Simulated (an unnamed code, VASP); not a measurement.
**One calculation of Ta4Rh, two programs**

Contents of INCAR:

```
SYSTEM = Ta4Rh
ALGO = Fast
EDIFF = 1E-6
EDIFFG = -0.04
ENCUT = 600
GGA = PE
IBRION = 2
ISIF = 3
ISMEAR = 0
LASPH = .True.
LCHARG = .False.
LREAL = .False.
LWAVE = .False.
NELM = 80
NSW = 90
PREC = Accurate
SIGMA = 0.1
```

KPOINTS

```
k-points
0
Gamma
  4 4 4
  0 0 0
```

File POSCAR:

```
Ta4Rh
1.0
   -2.7009564300      2.7009564300      2.7009564300
    2.7009564300     -2.7009564300      2.7009564300
    2.7009564300      2.7009564300     -2.7009564300
Ta Rh
4 1
Direct
    0.0000000000      0.0000000000      0.5000000000
    0.0000000000      0.5000000000      0.0000000000
    0.5000000000      0.0000000000      0.0000000000
    0.5000000000      0.5000000000      0.5000000000
    0.0000000000      0.0000000000      0.0000000000
```

Input for the unnamed code:

```yaml
crystal:
  lattice:
    - [-2.70095643, 2.70095643, 2.70095643]
    - [2.70095643, -2.70095643, 2.70095643]
    - [2.70095643, 2.70095643, -2.70095643]
  atoms:
    - { symbol: Ta, position: [0.0, 0.0, 0.5] }
    - { symbol: Ta, position: [0.0, 0.5, 0.0] }
    - { symbol: Ta, position: [0.5, 0.0, 0.0] }
    - { symbol: Ta, position: [0.5, 0.5, 0.5] }
    - { symbol: Rh, position: [0.0, 0.0, 0.0] }
basis:
  ecutwfc: 420
kpoints:
  mp_grid: { grid: [4, 4, 4] }
hamiltonian:
  xc: pbe
scf:
  occupations: { method: gaussian, width: 0.1 }
  lower_state_search: "off"
output:
  forces: true
  stress: true
  eigenvalues: true
relax:
  adjacent_minimum: "off"
  f_tol: 0.04
  max_steps: 70
  cell: { stress_tol: 0.4 }
```

Change from the starting cell: species swapped into the MnGa4 type (Im-3m, No. 229).

Alike in both runs: task relaxation of cell and atoms; functional PBE; k mesh 4 × 4 × 4; occupations gaussian, width 0.1 eV; no spin polarisation.

```csv
,VASP,unnamed code
version,VASP 6.6.1,unnamed code
potentials or method,"VASP PAW PBE potentials, release 64 (Ta_pv, Rh_pv)","scalar-relativistic, plane waves, PAW"
plane-wave cutoff (eV),600,420
valence electrons in the cell,59,69
```

|  | VASP | unnamed code | unnamed code less VASP |
| --- | --- | --- | --- |
| gap on the k mesh at the Fermi level, each at its own relaxed structure (eV) | none | none | - |
| relaxed volume (Å³/atom) | 21.10 | 21.07 | -0.035 |
| relaxed cell length with the largest relative difference (Å) | 5.156 | 5.153 | -0.0028 |
| energy change over the relaxation (meV/atom) | -1102 | -1092 | +10.4 |

A gap of «none» marks a metal or a gap that the smearing closes. The two sets of potentials don't hold the same shells in valence.

Caveats: the k mesh is coarse (spacing up to 0.41 Å⁻¹), so the values aren't converged; the volume moved by over 15 % (VASP). The runs have no spin-orbit coupling, so splittings on Ta are missing.

How long it took:

- unnamed code: 26 s of wall time on 1 thread of an Intel Xeon at 2.5 GHz (Skylake/Cascade Lake), started by `dft run input.yaml --threads 1 --pin off --max-ram 2560MiB --backend cpu --events-out ev --progress --plain --runs-dir out`.

Each run was timed once on a host shared with other jobs, which can slow it. The unnamed code's time covers its whole relaxation, of 6 steps. The unnamed code was a development build. These times show the scale of the cost.
